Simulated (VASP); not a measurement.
```
CELL_PARAMETERS angstrom
     -1.84136     1.84136     1.84136
      1.84136    -1.84136     1.84136
      1.84136     1.84136    -1.84136
ATOMIC_POSITIONS crystal
  Ba 0.00000 0.00000 0.00000
```

Calculation: PBEsol GGA, VASP's PBE PAW potentials (set 64) (plane waves; VASP). Run with 500 eV cut-off, 14×14×14 Γ-centred mesh, first-order Methfessel-Paxton smearing of 0.10 eV, potentials Ba_sv.

The starting cell is already compressed, to a computed pressure of 29.5 GPa.

Task: The ions, cell shape and volume at an external pressure of 30.0 GPa are relaxed. Predict the relaxed structure.

Result: 
```
CELL_PARAMETERS angstrom
     -1.83909     1.83909     1.83909
      1.83909    -1.83909     1.83909
      1.83909     1.83909    -1.83909
ATOMIC_POSITIONS crystal
  Ba 0.00000 0.00000 0.00000
```
Space group Im-3m (229), at a tolerance of 0.03 Å.

The crystal is Ba in the bcc structure, which is hypothetical at this pressure: real barium leaves bcc for other phases at much lower pressures. This run relaxes it under an external pressure of 30 GPa. Symmetry was kept, so distortions that lower it aren't found.
